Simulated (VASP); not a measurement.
Level of theory: HSE06 screened hybrid, VASP's PBE PAW potentials (set 64) (plane waves; VASP).

VASP ran on this input.

KPOINTS:
```
Automatic mesh
0
Gamma
1 1 1
0 0 0
```

**INCAR**
```
# general
SYSTEM    =  SSi63
PREC      =  Normal
ENCUT     =  400
LREAL     =  Auto
LASPH     =  .TRUE.
ISYM      =  0
NELECT    =  256.0

# electronic loop
EDIFF     =  1E-5
NELM      =  50
NELMIN    =  4
ALGO      =  Normal

# smearing
ISMEAR    =  0
SIGMA     =  0.05

# functional
GGA       =  PE
LHFCALC   =  .TRUE.
AEXX      =  0.25
HFSCREEN  =  0.2
PRECFOCK  =  Fast

# ions
ISIF      =  0

# output
LWAVE     =  .FALSE.
LCHARG    =  .FALSE.
```

### POSCAR
```
SSi63
1
   10.9370747000     0.0000000000     0.0000000000
    0.0000000000    10.9370747000     0.0000000000
    0.0000000000     0.0000000000    10.9370747000
Si S
63 1
Direct
  0.4999540908   0.9998388351   0.9995549011
  0.6259201060   0.1248808100   0.1250441490
  0.7502342516   0.2496370900   0.0002501365
  0.8747004604   0.3739786677   0.1252820999
  0.7500775477   0.9999093119   0.2497393629
  0.8743790930   0.1253191818   0.3739352772
  0.9999767355   0.0000005407   0.9999769859
  0.1249097384   0.1249092156   0.1249399473
  0.2496987415   0.2496587272   0.9997317690
  0.3747920046   0.3746984212   0.1235367880
  0.4999752772   0.5000309196   0.9998262215
  0.6251025131   0.6249891631   0.1239525570
  0.7501973197   0.7501532726   0.0000280987
  0.8750621770   0.8750845429   0.1249358054
  0.2495605261   0.9994837825   0.2495500868
  0.3746083153   0.1233636713   0.3746514835
  0.4971276984   0.2488747893   0.2490926975
  0.6295256644   0.3694486309   0.3698644956
  0.7502881753   0.5022090894   0.2495624875
  0.8759880208   0.6249971195   0.3746724563
  0.4999651127   0.9997582890   0.4999232701
  0.6253340861   0.1233262132   0.6252105829
  0.7503647137   0.2492774803   0.5027738891
  0.8762852153   0.3746036409   0.6250772963
  0.7504470427   0.9994965368   0.7503633998
  0.8750637138   0.1249662678   0.8750375030
  0.9997297894   0.4999363810   0.9995186823
  0.1248861998   0.6258762718   0.1247527409
  0.2497249401   0.7500895158   0.9999587963
  0.3740051221   0.8746050600   0.1250159159
  0.9997162843   0.2496202981   0.2497277425
  0.1235822697   0.3745841256   0.3748335340
  0.2487659190   0.4970442185   0.2488467924
  0.3690791194   0.6299837001   0.3692765743
  0.5023849973   0.7504506445   0.2492960835
  0.6250925533   0.8758566519   0.3748230367
  0.9996524060   0.9999732679   0.4998943427
  0.1251916094   0.1249059441   0.6259306629
  0.2492536391   0.2489571066   0.4972735632
  0.3701999565   0.3694047013   0.6295558066
  0.6304633851   0.6298538560   0.6300600089
  0.7506482511   0.7503725230   0.4973971834
  0.8748466693   0.8744764331   0.6260213716
  0.2498078225   0.9999017620   0.7501372266
  0.3739697274   0.1253190323   0.8744421086
  0.5029543988   0.2491728618   0.7504348025
  0.6252265157   0.3747049434   0.8762076060
  0.7506686860   0.4970259459   0.7505062921
  0.8744923036   0.6260765675   0.8745445316
  0.0000192561   0.7500807030   0.2496010038
  0.1250460754   0.8745745406   0.3740061675
  0.9998795354   0.4999763056   0.4998995600
  0.1239005918   0.6248723269   0.6252176120
  0.2491391924   0.7505160788   0.5026693931
  0.3748971929   0.8758682067   0.6251232886
  0.0002729180   0.2495740428   0.7501722134
  0.1253829362   0.3739299340   0.8745034310
  0.2498160545   0.5021522781   0.7501545876
  0.3748267332   0.6250472870   0.8758497189
  0.4976415556   0.7501883104   0.7503364387
  0.6260720986   0.8744109395   0.8746313344
  0.0000166720   0.7500898211   0.7502772123
  0.1249647172   0.8750601990   0.8750822565
  0.4994995646   0.4995950041   0.4991216288
```

POTCAR, in this order: Si S (PBE.64 set). Program: vasp_gam. Read from the step before: WAVECAR.

The resulting files:

**OUTCAR**
```
 ion  position               nearest neighbor table
   1  0.500  1.000  1.000-  61 2.38   2 2.38  45 2.38  30 2.38
   2  0.626  0.125  0.125-   5 2.36   3 2.36   1 2.38  17 2.38
   3  0.750  0.250  0.000-   4 2.36   2 2.36  47 2.36  26 2.37
   4  0.875  0.374  0.125-  31 2.36   3 2.36  27 2.38  19 2.38
   5  0.750  1.000  0.250-   2 2.36   6 2.36  36 2.36  14 2.37
   6  0.874  0.125  0.374-  31 2.36   5 2.36  37 2.38  23 2.38
   7  1.000  0.000  1.000-  14 2.37   8 2.37  26 2.37  63 2.37
   8  0.125  0.125  0.125-  15 2.37  31 2.37   9 2.37   7 2.37
   9  0.250  0.250  1.000-  57 2.36  45 2.36  10 2.36   8 2.37
  10  0.375  0.375  0.124-  33 2.36  17 2.36   9 2.36  11 2.36
  11  0.500  0.500  1.000-  59 2.36  47 2.36  12 2.36  10 2.36
  12  0.625  0.625  0.124-  35 2.36  19 2.36  13 2.36  11 2.36
  13  0.750  0.750  0.000-  61 2.36  49 2.36  12 2.36  14 2.37
  14  0.875  0.875  0.125-   5 2.37  50 2.37  13 2.37   7 2.37
  15  0.250  0.999  0.250-  30 2.36  51 2.36  16 2.36   8 2.37
  16  0.375  0.123  0.375-  39 2.36  17 2.36  15 2.36  21 2.36
  17  0.497  0.249  0.249-  16 2.36  10 2.36  18 2.36   2 2.38
  18  0.630  0.369  0.370-  17 2.36  19 2.36  23 2.36  64 2.46
  19  0.750  0.502  0.250-  12 2.36  20 2.36  18 2.36   4 2.38
  20  0.876  0.625  0.375-  42 2.36  19 2.36  52 2.36  50 2.36
  21  0.500  1.000  0.500-  36 2.36  55 2.36  22 2.36  16 2.36
  22  0.625  0.123  0.625-  23 2.36  46 2.36  25 2.36  21 2.36
  23  0.750  0.249  0.503-  22 2.36  24 2.36  18 2.36   6 2.38
  24  0.876  0.375  0.625-  48 2.36  23 2.36  56 2.36  52 2.36
...
```

### OSZICAR
```
       N       E                     dE             d eps       ncg     rms          rms(c)
DAV:   1    -0.406779880200E+03   -0.40678E+03   -0.12654E+01   324   0.797E+00    0.193E+01
DAV:   2    -0.406888471830E+03   -0.10859E+00   -0.33518E-01   360   0.126E+00    0.125E+01
DAV:   3    -0.406872058075E+03    0.16414E-01   -0.35931E-02   351   0.395E-01    0.752E+00
DAV:   4    -0.406866060411E+03    0.59977E-02   -0.97007E-03   342   0.184E-01    0.435E+00
DAV:   5    -0.406863658449E+03    0.24020E-02   -0.10280E-03   360   0.644E-02    0.252E+00
DAV:   6    -0.406862781958E+03    0.87649E-03   -0.36531E-04   360   0.383E-02    0.144E+00
DAV:   7    -0.406862503999E+03    0.27796E-03   -0.13867E-04   342   0.233E-02    0.821E-01
DAV:   8    -0.406862415333E+03    0.88667E-04   -0.42012E-05   333   0.137E-02    0.468E-01
DAV:   9    -0.406862390758E+03    0.24575E-04   -0.18024E-05   234   0.918E-03    0.268E-01
DAV:  10    -0.406862385921E+03    0.48369E-05   -0.95602E-06   198   0.655E-03
   1 F= -.40686239E+03 E0= -.40686239E+03  d E =-.145483E-15
```

File OUTCAR:
```
------------------------ aborting loop because EDIFF is reached ----------------------------------------
  volume of cell :     1308.29
      direct lattice vectors                 reciprocal lattice vectors
    10.937074700  0.000000000  0.000000000     0.091432127  0.000000000  0.000000000
     0.000000000 10.937074700  0.000000000     0.000000000  0.091432127  0.000000000
     0.000000000  0.000000000 10.937074700     0.000000000  0.000000000  0.091432127
 POSITION                                       TOTAL-FORCE (eV/Angst)
 -----------------------------------------------------------------------------------
      5.46804     10.93531     10.93221        -0.005218     -0.002003      0.002361
      6.84573      1.36583      1.36762         0.012278     -0.012976     -0.016129
      8.20537      2.73030      0.00274         0.010440     -0.010194     -0.023409
      9.56666      4.09023      1.37022         0.015485     -0.013649     -0.024695
      8.20365     10.93608      2.73142         0.013339     -0.010134     -0.009867
      9.56315      1.37063      4.08976         0.020923     -0.026176     -0.014555
     10.93682      0.00001     10.93682         0.001008      0.004433     -0.000984
      1.36615      1.36614      1.36648        -0.019578     -0.025254     -0.022310
      2.73097      2.73054     10.93414        -0.008743     -0.011041      0.015718
      4.09913      4.09810      1.35113         0.024516      0.021995     -0.004408
      5.46827      5.46888     10.93517        -0.001037     -0.005719     -0.005509
      6.83679      6.83555      1.35568        -0.023610     -0.025059     -0.020054
      8.20496      8.20448      0.00031         0.008353      0.006838      0.012762
      9.57062      9.57087      1.36643         0.017213      0.011237     -0.019192
      2.72946     10.93143      2.72935        -0.006712      0.024414     -0.004676
      4.09712      1.34924      4.09759         0.024053     -0.007990      0.025110
      5.43712      2.72196      2.72435        -0.074191     -0.008824     -0.012974
      6.88517      4.04069      4.04524        -0.060348      0.078304      0.077599
      8.20596      5.49270      2.72948         0.022127      0.073727     -0.025876
      9.58075      6.83564      4.09782         0.017812     -0.028198      0.024215
      5.46816     10.93443      5.46770        -0.000187     -0.010134     -0.001122
      6.83933      1.34883      6.83797        -0.028859     -0.012743     -0.024815
      8.20679      2.72637      5.49888         0.017191     -0.018400      0.062141
      9.58400      4.09707      6.83652         0.010829      0.024826     -0.024669
      8.20770     10.93157      8.20678         0.007165      0.027346      0.004882
      9.57064      1.36677      9.57035         0.018819     -0.027257      0.021289
     10.93412      5.46784     10.93181         0.001410     -0.009100      0.003233
      1.36589      6.84526      1.36443        -0.014251      0.013808     -0.011280
      2.73126      8.20379     10.93662        -0.007040      0.010145     -0.019329
      4.09052      9.56562      1.36731        -0.015507      0.017664     -0.021808
     10.93397      2.73012      2.73129         0.017482     -0.008811     -0.010791
      1.35163      4.09685      4.09958        -0.004946      0.026188      0.023834
      2.72077      5.43621      2.72166        -0.002246     -0.070872     -0.004810
      4.03665      6.89018      4.03881         0.088554     -0.069394      0.088506
      5.49462      8.20773      2.72657         0.070562      0.013698     -0.014857
      6.83668      9.57931      4.09947        -0.027823      0.013894      0.025413
     10.93327     10.93678      5.46738         0.004043     -0.004791     -0.009587
      1.36923      1.36611      6.84585        -0.019248     -0.016373      0.013458
      2.72611      2.72286      5.43872        -0.016442     -0.012581     -0.081182
      4.04890      4.04021      6.88550         0.072942      0.079326     -0.063597
      6.89543      6.88876      6.89101        -0.089542     -0.082253     -0.081938
      8.20990      8.20688      5.44007         0.021394      0.024493     -0.085045
      9.56826      9.56421      6.84684         0.015887      0.020050      0.012542
      2.73217     10.93600      8.20431        -0.010380     -0.010546      0.011199
      4.09013      1.37062      9.56384        -0.014425     -0.025868      0.022959
      5.50085      2.72522      8.20756         0.061732     -0.015682      0.014284
      6.83815      4.09818      9.58315        -0.028017      0.020812      0.010441
      8.21012      5.43601      8.20834         0.020494     -0.069088      0.018878
      9.56439      6.84745      9.56496         0.021737      0.006763      0.019653
      0.00021      8.20369      2.72990        -0.015469      0.009808     -0.006327
      1.36764      9.56529      4.09053        -0.024243      0.019165     -0.017986
     10.93576      5.46828      5.46744        -0.001016     -0.003612     -0.003687
      1.35511      6.83428      6.83805        -0.018818     -0.024803     -0.026365
      2.72485      8.20845      5.49773        -0.011140      0.010134      0.061183
      4.10028      9.57944      6.83702         0.026648      0.014397     -0.026516
      0.00298      2.72961      8.20469        -0.021830     -0.008796      0.007704
      1.37132      4.08970      9.56451        -0.021082     -0.012534      0.019334
      2.73226      5.49208      8.20450        -0.031943      0.076759      0.029808
      4.09951      6.83619      9.57923         0.023907     -0.028872      0.020109
      5.44274      8.20487      8.20649        -0.082298      0.029359      0.024414
      6.84740      9.56350      9.56591         0.009320      0.020661      0.020504
      0.00018      8.20379      8.20584         0.013852      0.011693      0.006077
      1.36675      9.57060      9.57084        -0.020517      0.012265      0.016485
      5.46306      5.46411      5.45893         0.015196      0.005522      0.024255
 -----------------------------------------------------------------------------------
    total drift:                               -0.000813      0.025487     -0.007939
  FREE ENERGIE OF THE ION-ELECTRON SYSTEM (eV)
  ---------------------------------------------------
  free  energy   TOTEN  =      -406.8623859206 eV

  energy  without entropy=     -406.8623859206  energy(sigma->0) =     -406.86238592

  exchange ACFDT corr.  =         0.00000000  see jH, gK, PRB 81, 115126
```
(Selected blocks of OUTCAR.)

OUTCAR:
```
 val. band max:        5.1957502518   @ k =   0.0000   0.0000   0.0000

 cond. band min:       5.9199243305   @ k =   0.0000   0.0000   0.0000


 Fermi energy:         5.4863314404

 k-point     1 :       0.0000    0.0000    0.0000
  band No.  band energies     occupation
      1     -11.0344      2.00000
      2      -7.7168      2.00000
      3      -6.7101      2.00000
      4      -6.7084      2.00000
      5      -6.7077      2.00000
      6      -6.6082      2.00000
      7      -6.6080      2.00000
      8      -6.3226      2.00000
      9      -5.7472      2.00000
     10      -5.7459      2.00000
     11      -5.7455      2.00000
     12      -5.6034      2.00000
     13      -5.6033      2.00000
     14      -5.6021      2.00000
     15      -5.5891      2.00000
     16      -5.5882      2.00000
     17      -5.5867      2.00000
     18      -5.5294      2.00000
     19      -5.5290      2.00000
     20      -5.2809      2.00000
     21      -5.2803      2.00000
     22      -5.2794      2.00000
     23      -5.2534      2.00000
     24      -4.4286      2.00000
     25      -3.5024      2.00000
     26      -3.4995      2.00000
     27      -3.4944      2.00000
     28      -3.3239      2.00000
     29      -3.3236      2.00000
     30      -3.1367      2.00000
     31      -3.1364      2.00000
     32      -3.1350      2.00000
     33      -3.1236      2.00000
     34      -3.1233      2.00000
     35      -3.1218      2.00000
     36      -3.1160      2.00000
     37      -3.0844      2.00000
     38      -3.0839      2.00000
     39      -3.0832      2.00000
     40      -3.0654      2.00000
     41      -3.0650      2.00000
     42      -2.4428      2.00000
     43      -2.3678      2.00000
     44      -2.3674      2.00000
     45      -2.3657      2.00000
     46      -1.2200      2.00000
     47      -0.9975      2.00000
     48      -0.9942      2.00000
     49      -0.9857      2.00000
     50      -0.7007      2.00000
     51      -0.7002      2.00000
...
```

The cell is charged, with a uniform compensating background. The supercell is sampled at Γ alone, which is coarse: total energies, pressure and levels can be off, energies of defects by several tenths of an eV.

The cell is a supercell with a defect, built from Si (diamond): S_Si, charge +2. The cell's shape comes from a PBE relaxation. The run is not spin-polarised, so no state with unpaired spins was tried.
